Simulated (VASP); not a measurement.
Here is a VASP 6.6.1 calculation.

Contents of INCAR:

```
PREC = Normal
ENCUT = 520
EDIFF = 1E-5
ISMEAR = 0
SIGMA = 0.05
LREAL = Auto
LASPH = True
NELM = 80
ALGO = Fast
ISIF = 3
LWAVE = False
LCHARG = False
GGA = PE
IBRION = 2
NSW = 110
EDIFFG = -0.03
ISYM = 0
KPAR = 2
```

The input KPOINTS:

```
Automatic mesh
0
Gamma
  4 4 4
```

POSCAR

```
HfTaN3
1.0
    2.7450059000      1.6110661800      4.9152419900
   -2.7065239400      1.5133057700      4.9252618100
   -0.0654220300     -3.0794694300      4.9057887700
Hf Ta N
2 2 6
Direct
    0.7033971800      0.7171364400      0.7259017900
    0.2301654000      0.2028086700      0.2008479300
    0.5048706200      0.4980041800      0.5014060300
    0.9982794000      0.0047427000      0.9893197500
    0.7850074700      0.4018102700      0.1268341700
    0.1176596100      0.8188050600      0.3900729700
    0.4009737200      0.1224504600      0.7961564900
    0.8801370600      0.3008467900      0.6390579400
    0.6090365200      0.9037046500      0.3169264300
    0.2957819600      0.6316698000      0.8817960100
```

Potentials or basis: VASP PAW PBE potentials, release 64 (Hf_pv, Ta_pv, N).

The run is started by

```console
$ cat potpaw_PBE.64/Hf_pv/POTCAR potpaw_PBE.64/Ta_pv/POTCAR potpaw_PBE.64/N/POTCAR > POTCAR
$ mpirun -np 2 vasp_std > vasp.out
```

(1) What does it give for the band gap on the k mesh?

(2) Estimate the relaxed cell.

(3) Predict the relaxed volume.

Answers

(1) 1.82 eV, indirect (least direct gap 1.82 eV).

(2) a = 5.749 Å, b = 5.753 Å, c = 5.751 Å, α = 55.90°, β = 55.94°, γ = 55.93°.

(3) 12.18 Å³/atom.

Caveat: spin-orbit coupling is left out, which moves the levels of the heavy elements.

Timing: the PBE cell relaxation behind this (10 atoms in its input) took 8.3 min (wall time) on 2 MPI ranks of Intel Xeon Platinum 8488C (Sapphire Rapids). The host was shared, so the time is rough.
